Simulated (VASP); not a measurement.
# NiSe2 (R3m) in VASP: further runs

The runs below take NiSe2 through single point, with PBE, r2SCAN.

Everything below comes from runs of VASP 6.6.1. Logs are shortened: lines on timing, memory, paths and dates and some standing lists are left out, and cuts for length are marked.

## (1) The cell of the first run

It takes space group R3m (No. 160, trigonal). The conventional cell has a = 3.475 Å, b = 3.475 Å, c = 16.284 Å, α = 90.00°, β = 90.00°, γ = 120.00°. Ni (site symmetry 3m) has 6 Se at 2.39 to 2.40 Å within 3.2 Å. Within 3.2 Å of Se (site symmetry 3m) lie 3 Ni at 2.40 Å and 1 Se at 2.62 Å. Within 3.2 Å of Se (site symmetry 3m) lie 3 Ni at 2.39 Å and 1 Se at 2.62 Å.

## (2) Single point, PBE

File INCAR:

```
PREC = Accurate
ENCUT = 600
EDIFF = 1E-6
ISMEAR = -1
SIGMA = 0.02
LREAL = False
LASPH = True
NELM = 120
ALGO = Normal
ISIF = 2
LWAVE = False
LCHARG = True
GGA = PE
LELF = True
LVHAR = True
NBANDS = 18
GGA_COMPAT = False
```

File KPOINTS:

```
Automatic mesh
0
Gamma
  6 6 6
```

File POSCAR:

```
NiSe2
1.0
    1.7376014850      1.0032046851      5.4279635539
   -1.7376014850      1.0032046851      5.4279635539
    0.0000000000     -2.0064093702      5.4279635539
Ni Se
1 2
Direct
   -0.0002246007     -0.0002246007     -0.0002246007
    0.4139709033      0.4139709033      0.4139709033
    0.2529203640      0.2529203640      0.2529203640
```

Potentials or basis: VASP PAW PBE potentials, release 64 (Ni, Se).

Launch:

```sh
cat potpaw_PBE.64/Ni/POTCAR potpaw_PBE.64/Se/POTCAR > POTCAR
mpirun -np 1 vasp_std > vasp.out
```

OUTCAR:

```text
PREC = Accurate
   ENCUT = 600
   EDIFF = 1E-6
   ISMEAR = -1
   LREAL = False
   LASPH = True
   NELM = 120
   ISIF = 2
   GGA = PE

 ion  position               nearest neighbor table
   1  1.000  1.000  1.000-   3 2.39   3 2.39   3 2.39   2 2.40   2 2.40   2 2.40
   2  0.414  0.414  0.414-   1 2.40   1 2.40   1 2.40   3 2.62
   3  0.253  0.253  0.253-   1 2.39   1 2.39   1 2.39   2 2.62

  LATTYP: Found a trigonal (rhomboedric) cell.
 ALAT       =     5.7869220578
 COS(alpha) =     0.8196836583

  Lattice vectors:

 A1 = (   1.7376014850,   1.0032046851,   5.4279635539)
 A2 = (  -1.7376014850,   1.0032046851,   5.4279635539)
 A3 = (   0.0000000000,  -2.0064093702,   5.4279635539)

Analysis of symmetry for initial positions (statically):
=====================================================================
 Subroutine PRICEL returns:
 Original cell was already a primitive cell.

 Routine SETGRP: Setting up the symmetry group for a
 trigonal (rhombohedral) supercell.

 Subroutine GETGRP returns: Found  6 space group operations
 (whereof  6 operations were pure point group operations)
 out of a pool of 12 trial point group operations.

The static configuration has the point symmetry C_3v.

Analysis of symmetry for dynamics (positions and initial velocities):
=====================================================================
 Subroutine PRICEL returns:
 Original cell was already a primitive cell.

 Routine SETGRP: Setting up the symmetry group for a
 trigonal (rhombohedral) supercell.

 Subroutine GETGRP returns: Found  6 space group operations
 (whereof  6 operations were pure point group operations)
 out of a pool of 12 trial point group operations.

The dynamic configuration has the point symmetry C_3v.

 Subroutine INISYM returns: Found  6 space group operations
 (whereof  6 operations are pure point group operations),
 and found     1 'primitive' translations

----------------------------------------------------------------------------------------

                                     Primitive cell

  volume of cell :      56.7712

  direct lattice vectors                    reciprocal lattice vectors
     1.737601485  1.003204685  5.427963554     0.287752977  0.166134259  0.061410385
    -1.737601485  1.003204685  5.427963554    -0.287752977  0.166134259  0.061410385
     0.000000000 -2.006409370  5.427963554     0.000000000 -0.332268517  0.061410385

  length of vectors
     5.786922058  5.786922058  5.786922058     0.337895846  0.337895846  0.337895846

  position of ions in fractional coordinates (direct lattice)
     0.999775399  0.999775399  0.999775399
     0.413970903  0.413970903  0.413970903
     0.252920364  0.252920364  0.252920364

  ion indices of the primitive-cell ions
   primitive index   ion index
                 1           1
                 2           2
                 3           3

----------------------------------------------------------------------------------------

 KPOINTS: Automatic mesh

Automatic generation of k-mesh.
 Grid dimensions read from file:
 generate k-points for:    6    6    6

 Generating k-lattice:

  Cartesian coordinates                     Fractional coordinates (reciprocal lattice)
     0.047958829  0.027689043  0.010235064     0.166666667 -0.000000000 -0.000000000
    -0.047958829  0.027689043  0.010235064    -0.000000000  0.166666667 -0.000000000
     0.000000000 -0.055378086  0.010235064    -0.000000000 -0.000000000  0.166666667

  Length of vectors
     0.056315974  0.056315974  0.056315974

  Shift w.r.t. Gamma in fractional coordinates (k-lattice)
     0.000000000  0.000000000  0.000000000

 Subroutine IBZKPT returns following result:
 ===========================================

 Found     32 irreducible k-points:

 Following reciprocal coordinates:
            Coordinates               Weight
  0.000000  0.000000  0.000000      1.000000
  0.166667  0.000000  0.000000      6.000000
  0.333333 -0.000000  0.000000      6.000000
  0.500000  0.000000  0.000000      3.000000
  0.166667  0.166667 -0.000000      6.000000
  0.333333  0.166667  0.000000     12.000000
[... 16 lines left out ...]
  0.500000  0.500000  0.166667      6.000000
 -0.333333  0.500000  0.166667     12.000000
 [... further k-points ...]
   k-points           NKPTS =     32   k-points in BZ     NKDIM =     32   number of bands    NBANDS=     18
   number of dos      NEDOS =    301   number of ions     NIONS =      3
   total plane-waves  NPLWV = 110592
   dimension x,y,z NGX =    48 NGY =   48 NGZ =   48
   dimension x,y,z NGXF=    96 NGYF=   96 NGZF=   96
   ions per type =               1   2
   NGX,Y,Z   is equivalent  to a cutoff of  13.79, 13.79, 13.79 a.u.
   NGXF,Y,Z  is equivalent  to a cutoff of  27.58, 27.58, 27.58 a.u.
 SYSTEM =  unknown system
   PREC   = accura    normal or accurate (medium, high low for compatibility)
   ISTART =      0    job   : 0-new  1-cont  2-samecut
   ICHARG =      2    charge: 1-file 2-atom 10-const
   ISPIN  =      1    spin polarized calculation?
   LNONCOLLINEAR =      F non collinear calculations
   LSORBIT =      F    spin-orbit coupling
   LASPH  =      T    aspherical Exc in radial PAW
   ENCUT  =  600.0 eV  44.10 Ry    6.64 a.u.  11.56 11.56 11.56*2*pi/ulx,y,z
   NELM   =    120;   NELMIN=  2; NELMDL= -5     # of ELM steps
   EDIFF  = 0.1E-05   stopping-criterion for ELM
   LREAL  =      F    real-space projection
   EDIFFG = 0.1E-04   stopping-criterion for IOM
   NSW    =      0    number of steps for IOM
   IBRION =     -1    ionic relax: 0-MD 1-quasi-New 2-CG
   NFREE  =      0    steps in history (QN), initial steepest desc. (CG)
   ISIF   =      2    stress and relaxation
   ISYM   =      2    0-nonsym 1-usesym 2-fastsym
   POTIM  = 0.5000    time-step for ionic-motion
   TEBEG  =    0.0;   TEEND  =   0.0 temperature during run
   PSTRESS=    0.0 pullay stress
   NELECT =      22.0000    total number of electrons
   NUPDOWN=      -1.0000    fix difference up-down
   EMIN   =  10.00;   EMAX   =-10.00  energy-range for DOS
   EFERMI =   0.00;   METHOD = LEGACY
   ISMEAR =    -1;   SIGMA  =   0.02  broadening in eV -4-tet -1-fermi 0-gaus
   EFERMI_NEDOS =   21; number of points for ismear=-14 and -15
   IALGO  =     38    algorithm
   IMIX   =      4    mixing-type and parameters
     AMIX     =   0.40;   BMIX     =  1.00
     AMIX_MAG =   1.60;   BMIX_MAG =  1.00
  volume/ion in A,a.u.               =      18.92       127.70
  Fermi-wavevector in a.u.,A,eV,Ry     =   1.193548  2.255478 19.382260  1.424556
  Thomas-Fermi vector in A             =   2.329559
   LORBIT       =      0    0 simple, 1 ext, 2 COOP (PROOUT), +10 PAW based schemes
   GGA     = PE    functional components
   LHFCALC =     F    Hartree Fock is set to
   AEXX    =    0.0000 exact exchange contribution
   IVDW    =     0    specifies the selected vdW correction
   LEPSILON=     F    determine dielectric tensor
   LRPA    =     F    only Hartree local field effects (RPA)
 non-spin polarized calculation
  energy-cutoff  :      600.00
  volume of cell :       56.77
 maximum number of plane-waves:      1907
 NGX is ok and might be reduce to    48
   NGX = 23   NGY = 23   NGZ = 23

 number of electron      22.0000003 magnetization

 Free energy of the ion-electron system (eV)
  ---------------------------------------------------
  ext. energy  EPLUGINS =         0.00000000
  ---------------------------------------------------
  free energy    TOTEN  =       -12.82156577 eV

  energy without entropy =      -12.81674399  energy(sigma->0) =      -12.81915488

 E-fermi :   5.6973     XC(G=0): -10.4008

 val. band max:        5.6784378236   @ k =   0.1667   0.1667  -0.0000
 cond. band min:       5.7169111042   @ k =   0.5000   0.3333   0.3333
 fundamental gap:      0.0384732805
 Fermi energy:         5.6973325460

 k-point     1 :       0.0000    0.0000    0.0000
  band No.  band energies     occupation
      1     -10.2567      2.00000
      2      -7.3958      2.00000
      3      -1.4328      2.00000
      4       1.9944      2.00000
      5       1.9944      2.00000
      6       2.6844      2.00000
[... 10 lines left out ...]
     17      13.3538      0.00000
     18      14.8631      0.00000

 k-point     2 :       0.1667    0.0000    0.0000
  band No.  band energies     occupation
      1      -9.9789      2.00000
      2      -7.2410      2.00000
      3      -1.0910      2.00000
      4       1.3219      2.00000
      5       2.1192      2.00000
      6       2.4469      2.00000
[... 10 lines left out ...]
     17      14.3871      0.00000
     18      14.4477      0.00000

 k-point     3 :       0.3333   -0.0000    0.0000
  band No.  band energies     occupation
      1      -9.3173      2.00000
      2      -6.8935      2.00000
      3      -0.5943      2.00000
      4      -0.0139      2.00000
      5       1.6775      2.00000
      6       2.0858      2.00000
[... 10 lines left out ...]
     17      15.4333      0.00000
     18      15.8452      0.00000

 k-point     4 :       0.5000    0.0000    0.0000
  band No.  band energies     occupation
      1      -8.9034      2.00000
      2      -6.6997      2.00000
      3      -1.2441      2.00000
      4       0.0380      2.00000
      5       1.3583      2.00000
      6       1.9101      2.00000
[... 375 lines left out ...]
      4       0.6316      2.00000
      5       0.8942      2.00000
      6       1.6276      2.00000
[... 10 lines left out ...]
     17      14.0210      0.00000
     18      15.6699      0.00000

 k-point    23 :       0.5000    0.5000    0.1667
  band No.  band energies     occupation
      1      -9.0919      2.00000
      2      -7.3834      2.00000
      3      -0.2649      2.00000
      4       0.7111      2.00000
      5       1.6228      2.00000
      6       2.2117      2.00000
[... 10 lines left out ...]
     17      13.9881      0.00000
     18      14.8809      0.00000

 k-point    24 :      -0.3333    0.5000    0.1667
  band No.  band energies     occupation
      1      -8.7642      2.00000
      2      -7.0293      2.00000
      3      -0.6570      2.00000
      4       0.6563      2.00000
      5       1.3578      2.00000
      6       1.5233      2.00000
[... 10 lines left out ...]
     17      14.3407      0.00000
     18      15.1646      0.00000

 [... further k-points ...]

------------------------ aborting loop because EDIFF is reached ----------------------------------------

  FORCE on cell =-STRESS in cart. coord.  units (eV):
  Direction    XX          YY          ZZ          XY          YZ          ZX
  --------------------------------------------------------------------------------------
  -------------------------------------------------------------------------------------
  Total        1.4631966      1.4631966      0.6935596      0.0000000      0.0000000      0.0000000
  in kB       41.2938500     41.2938500     19.5734089      0.0000000      0.0000000      0.0000000
  external PRESSURE =      34.0537029 kB  Pullay stress =       0.0000000 kB

 VOLUME and BASIS-vectors are now :
 -----------------------------------------------------------------------------
  energy-cutoff  :      600.00
  volume of cell :       56.77
      direct lattice vectors                 reciprocal lattice vectors
     1.737601485  1.003204685  5.427963554     0.287752977  0.166134259  0.061410385
    -1.737601485  1.003204685  5.427963554    -0.287752977  0.166134259  0.061410385
     0.000000000 -2.006409370  5.427963554     0.000000000 -0.332268517  0.061410385

 POSITION                                       TOTAL-FORCE (eV/Angst)
 -----------------------------------------------------------------------------------
      0.00000      0.00000     16.28023         0.000000     -0.000000      0.021524
      0.00000      0.00000      6.74106         0.000000      0.000000      0.146365
      0.00000      0.00000      4.11853         0.000000     -0.000000     -0.167889
 -----------------------------------------------------------------------------------
    total drift:                                0.000000     -0.000000     -0.000029

  FREE ENERGIE OF THE ION-ELECTRON SYSTEM (eV)
  ---------------------------------------------------
  free  energy   TOTEN  =       -12.8215657669 eV

  energy  without entropy=      -12.8167439923  energy(sigma->0) =      -12.81915488
```

Run time: 2.2 min. Hardware: 1 thread of Intel Xeon 8481C, shared host; peak memory 0.33 GiB.

Results:

```
Free energy            : -12.8216 eV
Pressure               : 3.4 GPa
Largest force          : 0.168 eV/Å
Band gap on the k mesh : zero (bands 11 and 12 overlap by 1.37 eV)
```

Forces in eV/Å, atoms in the order of the input:
```
Ni   0.000  0.000  0.022
Se   0.000  0.000  0.146
Se   0.000  0.000 -0.168
```

Stress tensor (GPa, compression positive):
```
4.13 0.00 0.00
0.00 4.13 0.00
0.00 0.00 1.96
```

Levels at points of the mesh, in eV from the Fermi level:
```tsv
k point	band 8	band 9	band 10	band 11	band 12	band 13	band 14	band 15
(0.00, 0.00, 0.00)	-2.01	0.67	0.67	0.75	0.75	1.41	3.89	6.92
(0.50, 0.00, 0.00)	-2.32	-1.95	-1.71	-1.32	0.55	1.28	4.06	4.85
(0.50, 0.50, 0.00)	-2.34	-2.28	-1.68	-1.48	0.59	1.28	4.27	6.08
(0.50, 0.50, 0.50)	-2.21	-1.54	0.48	0.48	1.07	1.07	3.94	7.03
```

Caveat: the cell stands under pressure; the run has no spin polarisation. Spin polarisation is off, so any magnetic state and its effect on volume and gap are missing.

[end of part 1 of 2]

The gap in the log of VASP goes by the Fermi energy; the results here count the filled bands.